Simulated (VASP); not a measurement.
OSZICAR of a VASP run on Pb33Te32:

### OSZICAR
```
...
DAV:   1    -0.220541940566E+03    0.28075E-01   -0.46218E+00   392   0.339E+00    0.126E+00
RMM:   2    -0.220567494895E+03   -0.25554E-01   -0.28620E-01   392   0.845E-01    0.341E-01
RMM:   3    -0.220573232518E+03   -0.57376E-02   -0.55948E-02   445   0.339E-01    0.350E-01
RMM:   4    -0.220573457478E+03   -0.22496E-03   -0.61670E-03   423   0.133E-01    0.186E-01
RMM:   5    -0.220573421338E+03    0.36140E-04   -0.16342E-03   412   0.689E-02    0.713E-02
RMM:   6    -0.220573475513E+03   -0.54175E-04   -0.50838E-04   451   0.362E-02    0.400E-02
RMM:   7    -0.220573483827E+03   -0.83139E-05   -0.14129E-04   402   0.181E-02    0.117E-02
RMM:   8    -0.220573484327E+03   -0.50019E-06   -0.28027E-05   251   0.919E-03
  40 F= -.22057348E+03 E0= -.22057348E+03  d E =-.118564E-01
       N       E                     dE             d eps       ncg     rms          rms(c)
DAV:   1    -0.220571198973E+03    0.22849E-02   -0.43175E-01   400   0.104E+00    0.380E-01
RMM:   2    -0.220573557929E+03   -0.23590E-02   -0.26727E-02   392   0.258E-01    0.107E-01
RMM:   3    -0.220574082521E+03   -0.52459E-03   -0.51763E-03   444   0.103E-01    0.108E-01
RMM:   4    -0.220574101290E+03   -0.18769E-04   -0.57115E-04   424   0.403E-02    0.581E-02
RMM:   5    -0.220574094225E+03    0.70647E-05   -0.15152E-04   407   0.210E-02    0.211E-02
RMM:   6    -0.220574097185E+03   -0.29595E-05   -0.40759E-05   278   0.110E-02
  41 F= -.22057410E+03 E0= -.22057410E+03  d E =-.124693E-01
       N       E                     dE             d eps       ncg     rms          rms(c)
DAV:   1    -0.220571245720E+03    0.28485E-02   -0.12839E+00   392   0.179E+00    0.600E-01
RMM:   2    -0.220578100791E+03   -0.68551E-02   -0.76497E-02   392   0.440E-01    0.166E-01
RMM:   3    -0.220579623460E+03   -0.15227E-02   -0.14724E-02   445   0.177E-01    0.182E-01
RMM:   4    -0.220579694092E+03   -0.70632E-04   -0.16805E-03   426   0.691E-02    0.996E-02
RMM:   5    -0.220579677028E+03    0.17064E-04   -0.42108E-04   409   0.356E-02    0.396E-02
RMM:   6    -0.220579691371E+03   -0.14343E-04   -0.13527E-04   423   0.193E-02    0.205E-02
RMM:   7    -0.220579693562E+03   -0.21914E-05   -0.41235E-05   297   0.101E-02
  42 F= -.22057969E+03 E0= -.22057969E+03  d E =-.559638E-02
       N       E                     dE             d eps       ncg     rms          rms(c)
DAV:   1    -0.220578175422E+03    0.15159E-02   -0.47173E-01   400   0.108E+00    0.369E-01
RMM:   2    -0.220580719312E+03   -0.25439E-02   -0.28313E-02   392   0.267E-01    0.100E-01
RMM:   3    -0.220581296372E+03   -0.57706E-03   -0.55767E-03   445   0.108E-01    0.112E-01
RMM:   4    -0.220581326316E+03   -0.29944E-04   -0.64589E-04   429   0.425E-02    0.619E-02
RMM:   5    -0.220581319907E+03    0.64085E-05   -0.15985E-04   409   0.219E-02    0.259E-02
RMM:   6    -0.220581325376E+03   -0.54691E-05   -0.48831E-05   302   0.121E-02
  43 F= -.22058133E+03 E0= -.22058133E+03  d E =-.722819E-02
       N       E                     dE             d eps       ncg     rms          rms(c)
DAV:   1    -0.220568711737E+03    0.12608E-01   -0.18948E+00   392   0.217E+00    0.751E-01
RMM:   2    -0.220578916742E+03   -0.10205E-01   -0.11398E-01   392   0.536E-01    0.203E-01
RMM:   3    -0.220581211870E+03   -0.22951E-02   -0.22264E-02   445   0.217E-01    0.226E-01
RMM:   4    -0.220581322887E+03   -0.11102E-03   -0.25558E-03   426   0.850E-02    0.124E-01
RMM:   5    -0.220581295613E+03    0.27274E-04   -0.64295E-04   406   0.442E-02    0.505E-02
RMM:   6    -0.220581318691E+03   -0.23078E-04   -0.22035E-04   435   0.243E-02    0.264E-02
RMM:   7    -0.220581321972E+03   -0.32805E-05   -0.66861E-05   349   0.128E-02
  44 F= -.22058132E+03 E0= -.22058132E+03  d E =-.722479E-02
       N       E                     dE             d eps       ncg     rms          rms(c)
DAV:   1    -0.220577942473E+03    0.33762E-02   -0.60879E-01   392   0.123E+00    0.419E-01
RMM:   2    -0.220581181863E+03   -0.32394E-02   -0.36459E-02   392   0.303E-01    0.117E-01
RMM:   3    -0.220581894047E+03   -0.71218E-03   -0.69558E-03   443   0.122E-01    0.128E-01
RMM:   4    -0.220581928148E+03   -0.34101E-04   -0.81616E-04   427   0.477E-02    0.711E-02
RMM:   5    -0.220581915543E+03    0.12605E-04   -0.19994E-04   405   0.247E-02    0.279E-02
RMM:   6    -0.220581920490E+03   -0.49466E-05   -0.63256E-05   338   0.135E-02
  45 F= -.22058192E+03 E0= -.22058192E+03  d E =-.782330E-02
       N       E                     dE             d eps       ncg     rms          rms(c)
DAV:   1    -0.220582875978E+03   -0.96044E-03   -0.95849E-01   392   0.154E+00    0.517E-01
RMM:   2    -0.220587815351E+03   -0.49394E-02   -0.56790E-02   392   0.378E-01    0.138E-01
RMM:   3    -0.220588899980E+03   -0.10846E-02   -0.10817E-02   446   0.154E-01    0.146E-01
RMM:   4    -0.220588947356E+03   -0.47376E-04   -0.12405E-03   418   0.600E-02    0.819E-02
RMM:   5    -0.220588933008E+03    0.14348E-04   -0.32914E-04   407   0.315E-02    0.302E-02
RMM:   6    -0.220588942787E+03   -0.97789E-05   -0.10447E-04   388   0.169E-02    0.175E-02
RMM:   7    -0.220588943972E+03   -0.11849E-05   -0.32847E-05   273   0.869E-03
  46 F= -.22058894E+03 E0= -.22058894E+03  d E =-.702348E-02
       N       E                     dE             d eps       ncg     rms          rms(c)
DAV:   1    -0.220582400884E+03    0.65419E-02   -0.14691E+00   392   0.191E+00    0.643E-01
RMM:   2    -0.220590050794E+03   -0.76499E-02   -0.87614E-02   392   0.469E-01    0.170E-01
RMM:   3    -0.220591746880E+03   -0.16961E-02   -0.16908E-02   446   0.191E-01    0.183E-01
RMM:   4    -0.220591826125E+03   -0.79245E-04   -0.19695E-03   423   0.752E-02    0.103E-01
RMM:   5    -0.220591801691E+03    0.24434E-04   -0.50961E-04   406   0.393E-02    0.397E-02
RMM:   6    -0.220591817500E+03   -0.15809E-04   -0.16996E-04   430   0.215E-02    0.224E-02
RMM:   7    -0.220591819263E+03   -0.17634E-05   -0.55411E-05   323   0.113E-02
  47 F= -.22059182E+03 E0= -.22059182E+03  d E =-.989877E-02
       N       E                     dE             d eps       ncg     rms          rms(c)
DAV:   1    -0.220589444599E+03    0.23729E-02   -0.14046E+00   392   0.187E+00    0.633E-01
RMM:   2    -0.220596753049E+03   -0.73085E-02   -0.83120E-02   392   0.460E-01    0.159E-01
RMM:   3    -0.220598435627E+03   -0.16826E-02   -0.16644E-02   445   0.188E-01    0.181E-01
RMM:   4    -0.220598524951E+03   -0.89324E-04   -0.19551E-03   431   0.743E-02    0.104E-01
RMM:   5    -0.220598492442E+03    0.32509E-04   -0.47844E-04   406   0.384E-02    0.455E-02
RMM:   6    -0.220598503975E+03   -0.11533E-04   -0.16114E-04   410   0.219E-02    0.207E-02
RMM:   7    -0.220598506127E+03   -0.21514E-05   -0.52085E-05   322   0.114E-02
  48 F= -.22059851E+03 E0= -.22059851E+03  d E =-.668686E-02
       N       E                     dE             d eps       ncg     rms          rms(c)
DAV:   1    -0.220587138006E+03    0.11366E-01   -0.21127E+00   392   0.229E+00    0.776E-01
RMM:   2    -0.220598159650E+03   -0.11022E-01   -0.12516E-01   392   0.564E-01    0.196E-01
RMM:   3    -0.220600690140E+03   -0.25305E-02   -0.25031E-02   445   0.231E-01    0.223E-01
RMM:   4    -0.220600824249E+03   -0.13411E-03   -0.29427E-03   430   0.912E-02    0.128E-01
RMM:   5    -0.220600775402E+03    0.48847E-04   -0.72050E-04   406   0.472E-02    0.557E-02
RMM:   6    -0.220600793052E+03   -0.17650E-04   -0.24328E-04   413   0.269E-02    0.255E-02
RMM:   7    -0.220600796505E+03   -0.34528E-05   -0.80166E-05   362   0.141E-02
  49 F= -.22060080E+03 E0= -.22060080E+03  d E =-.897724E-02
       N       E                     dE             d eps       ncg     rms          rms(c)
DAV:   1    -0.220592751627E+03    0.80414E-02   -0.20672E+00   392   0.227E+00    0.768E-01
RMM:   2    -0.220603445129E+03   -0.10694E-01   -0.12121E-01   392   0.557E-01    0.204E-01
RMM:   3    -0.220605915358E+03   -0.24702E-02   -0.24367E-02   445   0.227E-01    0.226E-01
RMM:   4    -0.220606039379E+03   -0.12402E-03   -0.27774E-03   423   0.894E-02    0.129E-01
RMM:   5    -0.220606003594E+03    0.35785E-04   -0.71892E-04   405   0.466E-02    0.543E-02
RMM:   6    -0.220606025263E+03   -0.21669E-04   -0.24616E-04   423   0.261E-02    0.260E-02
RMM:   7    -0.220606028183E+03   -0.29198E-05   -0.76444E-05   359   0.136E-02
  50 F= -.22060603E+03 E0= -.22060603E+03  d E =-.523168E-02
       N       E                     dE             d eps       ncg     rms          rms(c)
DAV:   1    -0.220605951277E+03    0.73986E-04   -0.34791E-02   464   0.294E-01    0.102E-01
RMM:   2    -0.220606134933E+03   -0.18366E-03   -0.20502E-03   392   0.724E-02    0.250E-02
RMM:   3    -0.220606177901E+03   -0.42968E-04   -0.42282E-04   446   0.299E-02    0.289E-02
RMM:   4    -0.220606180198E+03   -0.22968E-05   -0.47432E-05   294   0.119E-02
  51 F= -.22060618E+03 E0= -.22060618E+03  d E =-.538369E-02
       N       E                     dE             d eps       ncg     rms          rms(c)
DAV:   1    -0.220605864218E+03    0.31368E-03   -0.74646E-01   400   0.136E+00    0.532E-01
RMM:   2    -0.220609922958E+03   -0.40587E-02   -0.47191E-02   392   0.342E-01    0.150E-01
RMM:   3    -0.220610865138E+03   -0.94218E-03   -0.95242E-03   447   0.138E-01    0.138E-01
RMM:   4    -0.220610908800E+03   -0.43662E-04   -0.10501E-03   423   0.537E-02    0.743E-02
RMM:   5    -0.220610906396E+03    0.24041E-05   -0.27578E-04   414   0.278E-02    0.273E-02
RMM:   6    -0.220610914287E+03   -0.78908E-05   -0.75894E-05   349   0.143E-02
  52 F= -.22061091E+03 E0= -.22061091E+03  d E =-.473409E-02
```

Question: Which electronic solver shows in the log?

Answer: It is blocked Davidson (ALGO = Normal, or the opening steps of other solvers) and then RMM-DIIS (ALGO = Fast or VeryFast). The INCAR had ALGO = Fast.

Question: Can the final energy be trusted as converged?

Answer: The calculation finished and met its thresholds. It stopped with EDIFF = 1E-5, NELM = 100, NSW = 120 and EDIFFG = -0.03 after 52 ionic steps (PBE GGA, plane waves, VASP's PBE PAW potentials (set 64)). The cell is charged, with a uniform compensating background. The supercell is sampled at Γ alone, which is coarse: total energies, pressure and levels can be off, energies of defects by several tenths of an eV.

The cell is a supercell with a defect, built from PbTe (rock salt): Pb_i, charge -2. The run is not spin-polarised, so no state with unpaired spins was tried.
